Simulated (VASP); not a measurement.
# Band edges against the vacuum: Ge(110), part 3 of 4

Aim: ionisation energy and electron affinity of Ge(110), from a slab and a bulk run lined up through core potentials. The crystal is strained by -1 % in the plane, against this functional's own lattice.

VASP 6.6.1; PBE; plane waves and PAW (Ge).

So far. Step 4 (Relax the strained bulk along the normal): The run ended after 4 ionic steps, 0.001 eV below its first step, once forces and stress met EDIFFG = -0.01. Step 5 (Band edges of the strained bulk): The run ends at a pressure of 0.72 GPa, with forces up to 0.013 eV/Å.

## 6. Relaxing the slab

System of this step: Ge(110). The cell holds 18 atoms: 18 Ge. Cell: a = 4.052 Å, b = 5.731 Å, c = 32.458 Å, α = 90.0°, β = 90.0°, γ = 90.0°. It derives from Ge. 9 layers, strained by -1 % in the plane. Vacuum lies along c.

All atoms relax at the fixed cell.

File INCAR:

```
SYSTEM = Ge
PREC = Normal
ENCUT = 320
EDIFF = 1E-05
NELM = 120
ISMEAR = 0
SIGMA = 0.03
LREAL = Auto
ALGO = Fast
GGA = PE
NBANDS = 54
LORBIT = 11
LWAVE = .FALSE.
LCHARG = .FALSE.
KPAR = 2
NCORE = 2
IBRION = 2
NSW = 60
ISIF = 2
EDIFFG = -0.03
POTIM = 0.4
MAXMIX = 40
IDIPOL = 3
LDIPOL = .TRUE.
DIPOL = 0.5 0.5 0.5
```

File POSCAR:

```
Ge
1.0
    4.0524922713      0.0000000000      0.0000000000
    0.0000000000      5.7310895316      0.0000000000
    0.0000000000      0.0000000000     32.4582320272
Ge
18
Direct
    0.7500000000      0.3750000000      0.7535294000
    0.2500000000      0.6250000000      0.7535294000
    0.2500000000      0.8750000000      0.6901470500
    0.7500000000      0.1250000000      0.6901470500
    0.7500000000      0.3750000000      0.6267647000
    0.2500000000      0.6250000000      0.6267647000
    0.2500000000      0.8750000000      0.5633823500
    0.7500000000      0.1250000000      0.5633823500
    0.7500000000      0.3750000000      0.5000000000
    0.2500000000      0.6250000000      0.5000000000
    0.2500000000      0.8750000000      0.4366176500
    0.7500000000      0.1250000000      0.4366176500
    0.7500000000      0.3750000000      0.3732353000
    0.2500000000      0.6250000000      0.3732353000
    0.2500000000      0.8750000000      0.3098529500
    0.7500000000      0.1250000000      0.3098529500
    0.7500000000      0.3750000000      0.2464706000
    0.2500000000      0.6250000000      0.2464706000
```

File KPOINTS:

```
Automatic mesh
0
Gamma
6 4 1
0 0 0
```

Potentials, in the order of the species: Ge (PBE family, release 64).

Run with:

```
$ mpirun -np 4 vasp_std
```

Log:

```text
[banner, memory and clock lines left out]
running    4 mpi-ranks, on    1 nodes
 distrk:  each k-point on    2 cores,    2 groups
 distr:  one band on    2 cores,    1 groups

 POSCAR found type information on POSCAR Ge
 POSCAR found :  1 types and      18 ions
 LDA part: xc-table for (Slater+PW92), standard interpolation
 POSCAR, INCAR and KPOINTS ok, starting setup
 FFT: planning ... GRIDC
 FFT: planning ... GRID_SOFT
 FFT: planning ... GRID
 WAVECAR not read
 entering main loop
       N       E                     dE             d eps       ncg     rms          rms(c)
DAV:   1     0.282304227107E+03    0.28230E+03   -0.18296E+04  1296   0.685E+02
DAV:   2    -0.456523889665E+02   -0.32796E+03   -0.31690E+03  1748   0.146E+02
DAV:   3    -0.768237587462E+02   -0.31171E+02   -0.30533E+02  1592   0.471E+01
DAV:   4    -0.778319048791E+02   -0.10081E+01   -0.10017E+01  1768   0.898E+00
DAV:   5    -0.778553819797E+02   -0.23477E-01   -0.23459E-01  1696   0.129E+00    0.810E+00
RMM:   6    -0.773861308390E+02    0.46925E+00   -0.30111E-01  1296   0.136E+00    0.487E+00
RMM:   7    -0.776497622560E+02   -0.26363E+00   -0.78035E-01  1321   0.201E+00    0.187E+00
RMM:   8    -0.771275158128E+02    0.52225E+00   -0.20667E-01  1329   0.105E+00    0.365E-01
RMM:   9    -0.771331241159E+02   -0.56083E-02   -0.40981E-02  1356   0.488E-01    0.221E-01
RMM:  10    -0.771322541526E+02    0.86996E-03   -0.53967E-03  1336   0.225E-01    0.785E-02
RMM:  11    -0.771327371460E+02   -0.48299E-03   -0.16698E-03  1332   0.126E-01    0.335E-02
RMM:  12    -0.771329356093E+02   -0.19846E-03   -0.88126E-04  1315   0.764E-02    0.185E-02
RMM:  13    -0.771331502667E+02   -0.21466E-03   -0.27867E-04  1314   0.382E-02    0.980E-03
RMM:  14    -0.771333645976E+02   -0.21433E-03   -0.10448E-04  1107   0.226E-02    0.470E-03
RMM:  15    -0.771334457959E+02   -0.81198E-04   -0.47223E-05   960   0.135E-02    0.289E-03
RMM:  16    -0.771334750036E+02   -0.29208E-04   -0.14251E-05   897   0.677E-03    0.181E-03
RMM:  17    -0.771335340671E+02   -0.59063E-04   -0.58221E-06   779   0.467E-03    0.111E-03
RMM:  18    -0.771335640522E+02   -0.29985E-04   -0.22499E-06   554   0.298E-03    0.750E-04
RMM:  19    -0.771335786112E+02   -0.14559E-04   -0.88836E-07   473   0.250E-03    0.330E-04
RMM:  20    -0.771335884882E+02   -0.98770E-05   -0.69244E-07   471   0.244E-03
   1 F= -.77133588E+02 E0= -.77129423E+02  d E =-.771336E+02
 curvature:   0.00 expect dE= 0.000E+00 dE for cont linesearch  0.000E+00
 trial: gam= 0.00000 g(F)=  0.263E-01 g(S)=  0.000E+00 ort = 0.000E+00 (trialstep = 0.100E+01)
 search vector abs. value=  0.263E-01
 bond charge predicted
       N       E                     dE             d eps       ncg     rms          rms(c)
DAV:   1    -0.771503625819E+02   -0.16784E-01   -0.24850E-01  1522   0.151E+00    0.173E-01
RMM:   2    -0.771516366691E+02   -0.12741E-02   -0.19349E-02  1296   0.394E-01    0.596E-02
RMM:   3    -0.771518187161E+02   -0.18205E-03   -0.28283E-03  1318   0.150E-01    0.291E-02
RMM:   4    -0.771521608794E+02   -0.34216E-03   -0.45706E-04  1365   0.572E-02    0.124E-02
RMM:   5    -0.771522778159E+02   -0.11694E-03   -0.72406E-05  1143   0.240E-02    0.345E-03
RMM:   6    -0.771522883689E+02   -0.10553E-04   -0.13887E-05   881   0.959E-03    0.139E-03
RMM:   7    -0.771522908850E+02   -0.25161E-05   -0.32528E-06   748   0.488E-03
   2 F= -.77152291E+02 E0= -.77148030E+02  d E =-.187024E-01
[... from here on, the cycles between the ionic steps are left out ...]
   3 F= -.77156365E+02 E0= -.77152033E+02  d E =-.227765E-01
   4 F= -.77156430E+02 E0= -.77152103E+02  d E =-.228420E-01
   5 F= -.77159080E+02 E0= -.77154875E+02  d E =-.264951E-02
   6 F= -.77160207E+02 E0= -.77156118E+02  d E =-.377658E-02
   7 F= -.77159556E+02 E0= -.77155674E+02  d E =-.312545E-02
   8 F= -.77160412E+02 E0= -.77156394E+02  d E =-.398180E-02
   9 F= -.77161075E+02 E0= -.77157068E+02  d E =-.662818E-03
  10 F= -.77162027E+02 E0= -.77158070E+02  d E =-.161510E-02
  11 F= -.77160895E+02 E0= -.77157125E+02  d E =-.482776E-03
  12 F= -.77162180E+02 E0= -.77158262E+02  d E =-.176821E-02
  13 F= -.77162524E+02 E0= -.77158605E+02  d E =-.343591E-03
  14 F= -.77163390E+02 E0= -.77159476E+02  d E =-.120992E-02
  15 F= -.77163985E+02 E0= -.77160111E+02  d E =-.180448E-02
  16 F= -.77164765E+02 E0= -.77160842E+02  d E =-.780527E-03
  17 F= -.77166452E+02 E0= -.77162385E+02  d E =-.246742E-02
  18 F= -.77166475E+02 E0= -.77162100E+02  d E =-.248982E-02
  19 F= -.77166967E+02 E0= -.77162773E+02  d E =-.298193E-02
  20 F= -.77167803E+02 E0= -.77163583E+02  d E =-.836361E-03
 trial-energy change:   -0.000836  1 .order   -0.000765   -0.000988   -0.000541
 step:   1.4735(harm=  2.1756)  dis= 0.00422  next Energy=   -77.167946 (dE=-0.979E-03)
 bond charge predicted
       N       E                     dE             d eps       ncg     rms          rms(c)
DAV:   1    -0.771679524220E+02   -0.15011E-03   -0.54526E-03  1468   0.221E-01    0.709E-02
RMM:   2    -0.771679825593E+02   -0.30137E-04   -0.32049E-04  1290   0.521E-02    0.663E-02
RMM:   3    -0.771680033559E+02   -0.20797E-04   -0.57040E-05  1029   0.215E-02    0.698E-02
RMM:   4    -0.771679941666E+02    0.91893E-05   -0.10037E-05   799   0.888E-03
  21 F= -.77167994E+02 E0= -.77163769E+02  d E =-.102726E-02
 curvature:  -1.90 expect dE=-0.595E-03 dE for cont linesearch -0.107E-03
 trial: gam=-0.17243 g(F)=  0.313E-03 g(S)=  0.000E+00 ort = 0.388E-03 (trialstep = 0.108E+01)
 search vector abs. value=  0.259E-03
 reached required accuracy - stopping structural energy minimisation
```

The job ended after 7.9 min (4 MPI ranks of AMD EPYC 7571, shared host; peak memory 0.89 GiB; 32 min of CPU time).

OUTCAR, selected parts (step 6):

```text
   k-points           NKPTS =     12   k-points in BZ     NKDIM =     12   number of bands    NBANDS=     54

   ENCUT  =  320.0 eV  23.52 Ry    4.85 a.u.   5.91  8.36 47.34*2*pi/ulx,y,z

   NELECT =      72.0000    total number of electrons

 dipolmoment           0.000000      0.000000      0.000000 electrons x Angstroem

 E-fermi :  -0.3329

 k-point     1 :       0.0000    0.0000    0.0000
  band No.  band energies     occupation
    ...
     29      -1.3846      2.00000
     30      -1.2477      2.00000
     31      -1.0121      2.00000
     32      -0.8955      2.00000
     33      -0.4778      2.00000
     34      -0.1655      0.00000
     35      -0.0890      0.00000
     36      -0.0624      0.00000
     37       0.1264      0.00000
     38       0.3752      0.00000
    ...

  Total        3.7271567      0.4408919      0.6909870      0.0000000      0.0000000      0.0000000
  in kB        7.9214372      0.9370406      1.4685752      0.0000000      0.0000000      0.0000000
  external PRESSURE =       3.4423510 kB  Pullay stress =       0.0000000 kB

 POSITION                                       TOTAL-FORCE (eV/Angst)
 -----------------------------------------------------------------------------------
      3.03937      2.16267     24.50730         0.000000      0.008345     -0.007699
      1.01312      3.56842     24.50730        -0.000000     -0.008345     -0.007699
      1.01312      4.98163     22.44681         0.000000      0.022827      0.017751
      3.03937      0.74946     22.44681         0.000000     -0.022827      0.017751
      3.03937      2.13681     20.35510         0.000000     -0.019082      0.014278
      1.01312      3.59428     20.35510        -0.000000      0.019082      0.014278
      1.01312      5.00367     18.28601         0.000000      0.017757      0.002027
      3.03937      0.72742     18.28601        -0.000000     -0.017757      0.002027
      3.03937      2.14731     16.22912         0.000000     -0.018741      0.000000
      1.01312      3.58378     16.22912         0.000000      0.018741      0.000000
      1.01312      5.00367     14.17222         0.000000      0.017757     -0.002027
      3.03937      0.72742     14.17222         0.000000     -0.017757     -0.002027
      3.03937      2.13681     12.10313         0.000000     -0.019082     -0.014278
      1.01312      3.59428     12.10313        -0.000000      0.019082     -0.014278
      1.01312      4.98163     10.01142         0.000000      0.022827     -0.017751
      3.03937      0.74946     10.01142         0.000000     -0.022827     -0.017751
      3.03937      2.16267      7.95093         0.000000      0.008345      0.007699
      1.01312      3.56842      7.95093         0.000000     -0.008345      0.007699
 -----------------------------------------------------------------------------------
    total drift:                                0.000000     -0.000000      0.000000

  FREE ENERGIE OF THE ION-ELECTRON SYSTEM (eV)
  ---------------------------------------------------
  free  energy   TOTEN  =       -77.1679941666 eV

  energy  without entropy=      -77.1595447887  energy(sigma->0) =      -77.16376948

 vacuum level on the upper side and lower side of the slab         4.433         4.433

[... 3 parts as in an earlier step ...]

[... 13 further parts left out ...]
```

CONTCAR:

```
Ge
   1.00000000000000
     4.0524922713000002    0.0000000000000000    0.0000000000000000
     0.0000000000000000    5.7310895316000003    0.0000000000000000
     0.0000000000000000    0.0000000000000000   32.4582320271999976
  Ge
    18
Direct
     0.7500000000000000    0.3773582208755529    0.7550411422417753
     0.2500000000000000    0.6226417791244468    0.7550411422417753
     0.2500000000000000    0.8692288466375273    0.6915599529882007
     0.7500000000000000    0.1307711533624725    0.6915599529882007
     0.7500000000000000    0.3728455134364337    0.6271168643753926
     0.2500000000000000    0.6271544865635664    0.6271168643753926
     0.2500000000000000    0.8730740347415056    0.5633706273723759
     0.7500000000000000    0.1269259652584943    0.5633706273723759
     0.7500000000000000    0.3746776491081771    0.5000000000000000
     0.2500000000000000    0.6253223508918226    0.5000000000000000
     0.2500000000000000    0.8730740347415056    0.4366293726276243
     0.7500000000000000    0.1269259652584943    0.4366293726276243
     0.7500000000000000    0.3728455134364337    0.3728831356246076
     0.2500000000000000    0.6271544865635664    0.3728831356246076
     0.2500000000000000    0.8692288466375273    0.3084400470117997
     0.7500000000000000    0.1307711533624725    0.3084400470117997
     0.7500000000000000    0.3773582208755529    0.2449588577582246
     0.2500000000000000    0.6226417791244468    0.2449588577582246
```

Relaxation path:

```csv
step,energy less that of the first step (eV),largest force (eV/Å)
1,0.0000,0.3212
2,-0.0187,0.1561
3,-0.0228,0.0840
4,-0.0228,0.0836
5,-0.0255,0.0519
6,-0.0266,0.0377
7,-0.0260,0.0733
8,-0.0268,0.0418
9,-0.0275,0.0394
10,-0.0284,0.0428
11,-0.0273,0.1345
12,-0.0286,0.0674
13,-0.0289,0.0596
14,-0.0298,0.0443
15,-0.0304,0.0591
16,-0.0312,0.0512
17,-0.0329,0.0381
18,-0.0329,0.0814
19,-0.0334,0.0571
20,-0.0342,0.0323
21,-0.0344,0.0289
```

The atoms that moved most (Å):

```
atom     dx      dy      dz  length
 Ge4  0.000   0.033   0.046   0.057
 Ge3  0.000  -0.033   0.046   0.057
Ge16  0.000   0.033  -0.046   0.057
Ge15  0.000  -0.033  -0.046   0.057
Ge17  0.000   0.014  -0.049   0.051
Ge18  0.000  -0.014  -0.049   0.051
 Ge1  0.000   0.014   0.049   0.051
 Ge2  0.000  -0.014   0.049   0.051
```

The relaxed structure:

```
Ge
1.0
     4.05249    0.00000    0.00000
     0.00000    5.73109    0.00000
     0.00000    0.00000   32.45823
Ge
18
Cartesian
  3.0394 2.1627 24.5073
  1.0131 3.5684 24.5073
  1.0131 4.9816 22.4468
  3.0394 0.7495 22.4468
  3.0394 2.1368 20.3551
  1.0131 3.5943 20.3551
  1.0131 5.0037 18.2860
  3.0394 0.7274 18.2860
  3.0394 2.1473 16.2291
  1.0131 3.5838 16.2291
  1.0131 5.0037 14.1722
  3.0394 0.7274 14.1722
  3.0394 2.1368 12.1031
  1.0131 3.5943 12.1031
  1.0131 4.9816 10.0114
  3.0394 0.7495 10.0114
  3.0394 2.1627 7.9509
  1.0131 3.5684 7.9509
```

Numbers from this step:

```
electronic cycles       : 115
electrons               : 72
free energy (TOTEN)     : -77.1680 eV
energy at zero smearing : -77.1638 eV
Fermi energy            : -0.3329 eV
dipole moment           : 0, 0, 0 e·Å
```

The run ended after 21 ionic steps, 0.034 eV below its first step, once the forces on the free atoms met EDIFFG = -0.03.

(Part 3 of 4 ends here.)

[Lines on the potential files, build, host, timing and source positions are cut from VASP's logs without a mark.]

[Logs are printed without paths, hosts, clocks, repeated set-up lines and the standing remarks that a program may print on its own settings, such as how far it seeks lower states.]

[Hosts, paths, dates, database ids (printed as entryN), source tags and the programs' standing remarks are cut or masked in the printed files.]

[Runs that stopped without an error message from VASP are left out.]

[In band tables of VASP the shares of atoms and orbitals are scaled to a sum of 1 inside the atoms' spheres.]
